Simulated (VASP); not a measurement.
**NaCr: electron localisation function with r2SCAN+D3(BJ)+U**

Crystal: NaCr.

```
Na Cr
1.0
     3.26383    0.00000    0.00000
     0.00000    3.26383    0.00000
     0.00000    0.00000    3.26383
Na Cr
1 1
Direct
  0.50000 0.50000 0.50000
  0.00000 0.00000 0.00000
```

The cell was built by a generator and needn't be a form met in nature.

| Item | Value |
| --- | --- |
| Program | VASP 6.6.1 |
| Task | electron localisation function |
| Functional | r2SCAN |
| Dispersion | D3(BJ) |
| Potentials or basis | VASP PAW PBE potentials, release 64 (Na_pv, Cr_pv) |
| Cutoff | 450 eV |
| k mesh | 8 × 8 × 8 |
| Occupations | fermi-dirac, width 0.02 eV |
| Spin | collinear spin, ferromagnetic start |
| Starting moments | [0.0, 3.0] μB |
| Hubbard terms | Cr d U = 4 eV |
| Further INCAR settings | ALGO = Conjugate; EDIFF = 1e-06; AMIX = 0.2; BMIX = 0.0001 |

| Quantity | Value |
| --- | --- |
| Pressure | 17.7 GPa |
| Band gap on the k mesh | none (metal or under the smearing width) |
| Net moment | 5.10 μB per cell |
| Site moments | Na +0.02; Cr +4.38 μB |
| Valence electrons inside the program's atomic spheres | Na 6.19; Cr 10.78 |
| Dispersion energy per atom | -0.150 eV |

Levels at points of the mesh, in eV from the Fermi level:
Spin up:
```
           k point  band 8  band 9  band 10  band 11  band 12  band 13  band 14  band 15
(0.00, 0.00, 0.00)   -3.45   -3.45    -2.08    -2.08    -2.08     3.01     7.65     7.65
(0.50, 0.00, 0.00)   -3.14   -2.58    -2.58    -2.52    -2.02    -0.38     3.01     9.24
(0.50, 0.50, 0.00)   -3.35   -2.55    -2.55    -1.21     0.06     0.06     1.79     3.02
(0.50, 0.50, 0.50)   -3.51   -3.51    -1.18    -1.18     2.35     2.35     2.35     3.01
```
Spin down:
```
           k point  band 4  band 5  band 6  band 7  band 8  band 9  band 10  band 11
(0.00, 0.00, 0.00)  -25.25  -25.25  -25.25   -5.50    2.71    2.71     6.61     6.61
(0.50, 0.00, 0.00)  -25.35  -25.24  -25.24   -1.92   -1.52    3.92     5.42     5.42
(0.50, 0.50, 0.00)  -25.33  -25.33  -25.23    1.09    1.42    1.42     1.49     5.52
(0.50, 0.50, 0.50)  -25.32  -25.32  -25.32    2.27    2.27    2.27     4.41     4.41
```

Eigenvalues of the final occupation matrices:
```csv
site,spin,trace,eigenvalues
site 2 d,1,4.28,0.82 0.82 0.88 0.88 0.88
site 2 d,2,0.03,0.00 0.00 0.00 0.01 0.01
```

It took 3.5 min on 1 thread of Intel(R) Xeon(R) Platinum 8175M CPU @ 2.50GHz (Skylake/Cascade Lake), on a shared host, peak memory 0.2 GiB.

Caveat: the PAW data sets were made with another functional, which shifts forces and pressure a little; pairwise dispersion overbinds metals, which lowers pressure and volume; the U is typed as a test and isn't derived for this compound. The state reached can hang on the start; a lower one may exist.
